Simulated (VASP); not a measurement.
Here is a VASP 6.6.1 calculation.

INCAR

```
SYSTEM = Ni5C2
PREC = Accurate ; ENCUT = 520
EDIFF = 1E-7 ; ISMEAR = -1
SIGMA = 0.05 ; LREAL = .FALSE.
LASPH = .TRUE. ; NELM = 100
ALGO = Normal ; ISIF = 2
LWAVE = .FALSE. ; LCHARG = .FALSE.
ISPIN = 2 ; MAGMOM = 1 1 1 1 1 0 0
LORBIT = 11 ; LMAXMIX = 4
GGA = CA ; NBANDS = 42
```

KPOINTS

```
Automatic mesh
0
G
  12 12 1
  0 0 0
```

The input POSCAR:

```
Ni5C2
1.0
    2.4920000000      0.0000000000      0.0000000000
   -1.2460000000      2.1581353062      0.0000000000
    0.0000000000      0.0000000000     23.3360000000
Ni C
5 2
Direct
    0.0000000000      0.0000000000      0.2785395955
    0.3333333333      0.6666666667      0.3657010627
    0.6666666667      0.3333333333      0.4528625300
    0.0000000000      0.0000000000      0.5400239973
    0.3333333333      0.6666666667      0.6271854645
    0.3333333333      0.6666666667      0.7214604045
    0.6666666667      0.3333333333      0.7214604045
```

Potentials or basis: VASP PAW LDA potentials, release 64 (Ni, C).

Command:

```console
$ cat potpaw_LDA.64/Ni/POTCAR potpaw_LDA.64/C/POTCAR > POTCAR
$ mpirun -np 1 vasp_std > vasp.out
```

Problem. What does it give for the site moments?

Solution. Ni +0.60, +0.62, +0.58, +0.56, +0.49; C -0.01, +0.02 μB.

Problem. Estimate the largest force.

Solution. 0.736 eV/Å.

Forces in eV/Å, atoms in the order of the input:
```
Ni   0.000  0.000  0.736
Ni   0.000  0.000 -0.117
Ni   0.000  0.000  0.029
Ni   0.000  0.000  0.009
Ni   0.000  0.000 -0.094
C    0.000  0.000 -0.380
C    0.000  0.000 -0.182
```

The LDA single point behind this (7 atoms in its input) needed 5.8 min of wall time on one MPI rank of Intel Xeon 6975P-C (Granite Rapids). The host was shared with other jobs, which can slow a run.
